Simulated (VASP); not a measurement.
Method: PW91 GGA, VASP's PBE PAW potentials (set 64) (plane waves; VASP).

Input for VASP

KPOINTS:
```
k-points along high-symmetry lines
10
Line-mode
Reciprocal
  0.000000   0.000000   0.000000 ! GAMMA
 -0.000000   0.500000   0.000000 ! M

 -0.000000   0.500000   0.000000 ! M
 -0.333333   0.666667   0.000000 ! K

 -0.333333   0.666667   0.000000 ! K
  0.000000   0.000000   0.000000 ! GAMMA

  0.000000   0.000000   0.000000 ! GAMMA
  0.000000   0.000000   0.500000 ! A

  0.000000   0.000000   0.500000 ! A
 -0.000000   0.500000   0.500000 ! L

 -0.000000   0.500000   0.500000 ! L
 -0.333333   0.666667   0.500000 ! H

 -0.333333   0.666667   0.500000 ! H
  0.000000   0.000000   0.500000 ! A

 -0.000000   0.500000   0.500000 ! L
 -0.000000   0.500000   0.000000 ! M

 -0.333333   0.666667   0.500000 ! H
 -0.333333   0.666667   0.000000 ! K
```

INCAR:
```
! general
SYSTEM   =  Cd
PREC     =  Accurate
ENCUT    =  520
LREAL    =  .False.
LASPH    =  .True.
ICHARG   =  11

! electronic loop
EDIFF    =  1E-7
NELM     =  100
ALGO     =  Normal
LMAXMIX  =  4

! smearing
ISMEAR   =  0
SIGMA    =  0.05

! functional
GGA      =  91

! output
LWAVE    =  .False.
LCHARG   =  .False.
LORBIT   =  11
```

### POSCAR
```
Cd
1
    1.5006226925    -2.5991550488     0.0000000000
    1.5006226925     2.5991550488     0.0000000000
    0.0000000000    -0.0000000000     5.9473674016
Cd
2
Direct
  0.3333330000   0.6666670000   0.2500000000
  0.6666670000   0.3333330000   0.7500000000
```

POTCAR, in this order: Cd (PBE.64 set). Program: vasp_std. Read from the step before: CHGCAR.

Output of the run:

**OUTCAR**
```
 ion  position               nearest neighbor table
   1  0.333  0.667  0.250-   2 3.44   2 3.44   2 3.44   2 3.44   2 3.44   2 3.44
   2  0.667  0.333  0.750-   1 3.44   1 3.44   1 3.44   1 3.44   1 3.44   1 3.44
  LATTYP: Found a hexagonal cell.
 ALAT       =     3.0012456469
 C/A-ratio  =     1.9816329955
 Subroutine PRICEL returns:
 Original cell was already a primitive cell.
 Subroutine GETGRP returns: Found 24 space group operations
The static configuration has the point symmetry D_3d.
 The point group associated with its full space group is D_6h.
The dynamic configuration has the point symmetry D_3d.
 Subroutine INISYM returns: Found 24 space group operations
   k-points           NKPTS =     90   k-points in BZ     NKDIM =     90   number of bands    NBANDS=     16
   number of dos      NEDOS =    301   number of ions     NIONS =      2
   total plane-waves  NPLWV =  27648
   dimension x,y,z NGX =    24 NGY =   24 NGZ =   48
   dimension x,y,z NGXF=    48 NGYF=   48 NGZF=   96
   ions per type =               2
   PREC   = accura    normal or accurate (medium, high low for compatibility)
   ISTART =      0    job   : 0-new  1-cont  2-samecut
   ICHARG =     11    charge: 1-file 2-atom 10-const
   ISPIN  =      1    spin polarized calculation?
   LNONCOLLINEAR =      F non collinear calculations
   LSORBIT =      F    spin-orbit coupling
   INIWAV =      1    electr: 0-lowe 1-rand  2-diag
   ENCUT  =  520.0 eV  38.22 Ry    6.18 a.u.   5.58  5.58 11.06*2*pi/ulx,y,z
   NELM   =    100;   NELMIN=  2; NELMDL= -5     # of ELM steps
   EDIFF  = 0.1E-06   stopping-criterion for ELM
   LREAL  =      F    real-space projection
   NLSPLINE    = F    spline interpolate recip. space projectors
   LMAXMIX     =    4 max onsite mixed and CHGCAR
   VOSKOWN=      0    Vosko Wilk Nusair interpolation
   EDIFFG = 0.1E-05   stopping-criterion for IOM
   NSW    =      0    number of steps for IOM
   NBLOCK =      1;   KBLOCK =      1    inner block; outer block
   IBRION =     -1    ionic relax: 0-MD 1-quasi-New 2-CG
   NFREE  =      0    steps in history (QN), initial steepest desc. (CG)
   ISIF   =      2    stress and relaxation
   ISYM   =      2    0-nonsym 1-usesym 2-fastsym
...
```

OSZICAR:
```
       N       E                     dE             d eps       ncg     rms          rms(c)
DAV:   1     0.166134876456E+03    0.16613E+03   -0.13477E+04  2880   0.149E+03
DAV:   2     0.295486752925E+01   -0.16318E+03   -0.15924E+03  3040   0.369E+02
DAV:   3    -0.515331813044E+00   -0.34702E+01   -0.34617E+01  3480   0.640E+01
DAV:   4    -0.519584765533E+00   -0.42530E-02   -0.42529E-02  3352   0.202E+00
DAV:   5    -0.519599029122E+00   -0.14264E-04   -0.14264E-04  3488   0.106E-01
DAV:   6    -0.519599111572E+00   -0.82449E-07   -0.82175E-07  3368   0.726E-03
   1 F= -.51959911E+00 E0= -.51793240E+00  d E =-.333343E-02
```

**OUTCAR**
```
 val. band max:        2.6809648370   @ k =   0.0000   0.5000   0.3889

 cond. band min:       2.7166792187   @ k =  -0.3333   0.6667   0.0000



 k-point     1 :       0.0000    0.0000    0.0000
  band No.  band energies     occupation
      1      -7.2638      2.00000
      2      -7.0964      2.00000
      3      -6.7032      2.00000
      4      -6.7032      2.00000
      5      -6.6702      2.00000
      6      -6.6702      2.00000
      7      -6.1762      2.00000
      8      -6.1762      2.00000
      9      -6.0105      2.00000
     10      -6.0105      2.00000
     11      -5.9205      2.00000
     12      -1.1287      2.00000
     13      -0.4062      2.00000
     14      11.3488      0.00000
     15      15.5253      0.00000
     16      17.1723      0.00000

 k-point     2 :       0.0000    0.0556    0.0000
  band No.  band energies     occupation
      1      -7.2323      2.00000
      2      -7.0678      2.00000
      3      -6.7146      2.00000
      4      -6.6810      2.00000
      5      -6.6759      2.00000
      6      -6.6435      2.00000
      7      -6.1984      2.00000
      8      -6.1846      2.00000
      9      -6.0471      2.00000
     10      -6.0111      2.00000
     11      -5.8553      2.00000
     12      -1.0819      2.00000
     13      -0.2936      2.00000
     14      11.4463      0.00000
     15      15.5322      0.00000
     16      15.8323      0.00000

 k-point     3 :       0.0000    0.1111    0.0000
  band No.  band energies     occupation
      1      -7.1524      2.00000
      2      -7.0001      2.00000
      3      -6.7431      2.00000
      4      -6.7024      2.00000
      5      -6.5964      2.00000
      6      -6.5660      2.00000
      7      -6.2679      2.00000
      8      -6.2080      2.00000
      9      -6.1406      2.00000
     10      -6.0138      2.00000
     11      -5.6467      2.00000
     12      -0.9361      2.00000
     13       0.0326      2.00000
     14      11.7307      0.00000
...
```

The density is held fixed in this step, so its total energy and stress have no physical meaning. Cd is a metal: the "val. band max" and "cond. band min" are only the highest filled and lowest empty levels among the sampled points of the path, and their distance is no band gap. The occupations rest on a Fermi level found from these path points alone, not from a regular mesh.

The compound is Cd in the hcp structure. It was relaxed first, which changed the volume by +7 %.
